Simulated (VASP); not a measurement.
Method: LDA (Ceperley-Alder, Perdew-Zunger), VASP's LDA PAW potentials (set 64) (plane waves; VASP).

The input files of a VASP run:

KPOINTS:
```
Automatic
0
gamma
 8 8 8
0 0 0
```

File POSCAR:
```
InSb
1
    0.0000000000     2.9124354954     2.9124354954
    2.9124354954     0.0000000000     2.9124354954
    2.9124354954     2.9124354954     0.0000000000
In Sb
1 1
Direct
  1.0000000000   0.0000000000   0.0000000000
  0.2500000000   0.2500000000   0.2500000000
```

**INCAR**
```
SYSTEM = InSb
PREC = Accurate
ENCUT = 500
EDIFF = 1E-6
NELM = 100
ALGO = Normal
LREAL = .FALSE.
LASPH = .TRUE.
ISMEAR = 0
SIGMA = 0.05
LMAXMIX = 4
LWAVE = .FALSE.
LCHARG = .FALSE.
IBRION = 2
ISIF = 3
NSW = 40
EDIFFG = -0.02
PSTRESS = 300
```

POTCAR, in this order: In_d Sb (LDA.64 set). Program: vasp_std.

What VASP printed:

File OSZICAR:
```
       N       E                     dE             d eps       ncg     rms          rms(c)
DAV:   1     0.120058821475E+03    0.12006E+03   -0.83039E+03   754   0.150E+03
DAV:   2     0.170593353016E-01   -0.12004E+03   -0.11732E+03   804   0.323E+02
DAV:   3    -0.707388159714E+01   -0.70909E+01   -0.69856E+01   969   0.868E+01
DAV:   4    -0.725474374959E+01   -0.18086E+00   -0.18081E+00   874   0.161E+01
DAV:   5    -0.726467443447E+01   -0.99307E-02   -0.99305E-02  1119   0.325E+00    0.727E+00
DAV:   6    -0.704068488665E+01    0.22399E+00   -0.23150E-01   970   0.106E+01    0.398E+00
DAV:   7    -0.697177527273E+01    0.68910E-01   -0.16048E-01   940   0.505E+00    0.880E-01
DAV:   8    -0.696980186901E+01    0.19734E-02   -0.13391E-02  1056   0.179E+00    0.659E-01
DAV:   9    -0.696974019586E+01    0.61673E-04   -0.79352E-04   847   0.246E-01    0.138E-01
DAV:  10    -0.696972688830E+01    0.13308E-04   -0.49718E-05  1096   0.867E-02    0.556E-02
DAV:  11    -0.696972685549E+01    0.32807E-07   -0.12504E-05   899   0.522E-02    0.175E-02
DAV:  12    -0.696972673992E+01    0.11557E-06   -0.50554E-07   452   0.130E-02
   1 F= 0.22817192E+01 E0= 0.22817192E+01  d E =0.228172E+01
       N       E                     dE             d eps       ncg     rms          rms(c)
DAV:   1    -0.694373770715E+01    0.25989E-01   -0.35457E-02   964   0.442E+00    0.261E-01
DAV:   2    -0.694244737513E+01    0.12903E-02   -0.28572E-03   939   0.148E+00    0.844E-02
DAV:   3    -0.694224860120E+01    0.19877E-03   -0.53752E-04  1032   0.575E-01    0.568E-02
DAV:   4    -0.694224315147E+01    0.54497E-05   -0.26455E-05   799   0.533E-02    0.388E-02
DAV:   5    -0.694223757176E+01    0.55797E-05   -0.49649E-06   919   0.250E-02    0.155E-02
DAV:   6    -0.694223718483E+01    0.38693E-06   -0.48899E-07   387   0.875E-03
   2 F= 0.22818424E+01 E0= 0.22818424E+01  d E =0.123226E-03
       N       E                     dE             d eps       ncg     rms          rms(c)
DAV:   1    -0.696368290847E+01   -0.21445E-01   -0.19853E-02   959   0.332E+00    0.193E-01
DAV:   2    -0.696296741551E+01    0.71549E-03   -0.15787E-03   939   0.109E+00    0.635E-02
DAV:   3    -0.696285508242E+01    0.11233E-03   -0.30545E-04  1027   0.432E-01    0.419E-02
DAV:   4    -0.696285208877E+01    0.29937E-05   -0.14842E-05   804   0.403E-02    0.286E-02
DAV:   5    -0.696284891228E+01    0.31765E-05   -0.27362E-06   811   0.182E-02    0.116E-02
DAV:   6    -0.696284868020E+01    0.23208E-06   -0.28465E-07   382   0.660E-03
   3 F= 0.22817075E+01 E0= 0.22817075E+01  d E =-.117006E-04
```

OUTCAR:
```
------------------------ aborting loop because EDIFF is reached ----------------------------------------
  FORCE on cell =-STRESS in cart. coord.  units (eV):
  Direction    XX          YY          ZZ          XY          YZ          ZX
  --------------------------------------------------------------------------------------
  Total        9.2453233      9.2453233      9.2453233      0.0000000      0.0000000      0.0000000
  in kB      300.0248944    300.0248944    300.0248944      0.0000000      0.0000000      0.0000000
  external PRESSURE =       0.0248944 kB  Pullay stress =     300.0000000 kB
  volume of cell :       49.37
      direct lattice vectors                 reciprocal lattice vectors
    -0.000000000  2.911712330  2.911712330    -0.171720261  0.171720261  0.171720261
     2.911712330 -0.000000000  2.911712330     0.171720261 -0.171720261  0.171720261
     2.911712330  2.911712330 -0.000000000     0.171720261  0.171720261 -0.171720261
  FREE ENERGIE OF THE ION-ELECTRON SYSTEM (eV)
  ---------------------------------------------------
  free  energy   TOTEN  =        -6.9628486802 eV

  energy  without entropy=       -6.9628486802  energy(sigma->0) =       -6.96284868
  enthalpy is  TOTEN    =         2.2817074728 eV   P V=        9.2445561530

 reached required accuracy - stopping structural energy minimisation
```
(Selected blocks of OUTCAR.)

### CONTCAR
```
InSb
   1.00000000000000
    -0.0000000000000000    2.9117123303949000    2.9117123303949000
     2.9117123303949000   -0.0000000000000000    2.9117123303949000
     2.9117123303949000    2.9117123303949000   -0.0000000000000000
  In              Sb
     1     1
Direct
     0.0000000000000000    0.0000000000000000    0.0000000000000000
     0.2500000000000000    0.2500000000000000    0.2500000000000000
```

### OUTCAR
```
 val. band max:        9.0687840237   @ k =   0.0000   0.0000   0.0000

 cond. band min:       9.5902494494   @ k =   0.5000   0.5000   0.0000


 Fermi energy:         9.3519362788

 k-point     1 :       0.0000    0.0000    0.0000
  band No.  band energies     occupation
      1      -6.6902      2.00000
      2      -6.6902      2.00000
      3      -6.6902      2.00000
      4      -6.4647      2.00000
      5      -6.4647      2.00000
      6      -4.2988      2.00000
      7       9.0688      2.00000
      8       9.0688      2.00000
      9       9.0688      2.00000
     10      10.6248      0.00000
     11      11.7773      0.00000
     12      11.7773      0.00000
     13      11.7773      0.00000

 k-point     2 :       0.1250    0.0000    0.0000
  band No.  band energies     occupation
      1      -6.7190      2.00000
      2      -6.6804      2.00000
      3      -6.6804      2.00000
      4      -6.4663      2.00000
      5      -6.4663      2.00000
      6      -4.0743      2.00000
      7       7.0898      2.00000
      8       8.6842      2.00000
      9       8.6842      2.00000
     10      10.9096      0.00000
     11      12.2340      0.00000
     12      12.2340      0.00000
     13      12.8455      0.00000

 k-point     3 :       0.2500    0.0000    0.0000
  band No.  band energies     occupation
      1      -6.7819      2.00000
      2      -6.6588      2.00000
      3      -6.6588      2.00000
      4      -6.4676      2.00000
      5      -6.4676      2.00000
      6      -3.4354      2.00000
      7       4.5540      2.00000
      8       8.0455      2.00000
      9       8.0455      2.00000
     10      10.5010      0.00000
     11      12.7892      0.00000
     12      12.7892      0.00000
     13      14.6692      0.00000

 k-point     4 :       0.3750    0.0000    0.0000
  band No.  band energies     occupation
      1      -6.8386      2.00000
      2      -6.6410      2.00000
      3      -6.6410      2.00000
...
```

Unless said otherwise, spin-orbit coupling is left out, though it shifts the bands of the heavy elements here.

The compound is InSb in the zinc blende structure. This run relaxes it under an external pressure of 30 GPa. That is a hypothetical state: real InSb turns into denser, metallic phases at far lower pressure. Symmetry was kept, so distortions that lower it aren't found.
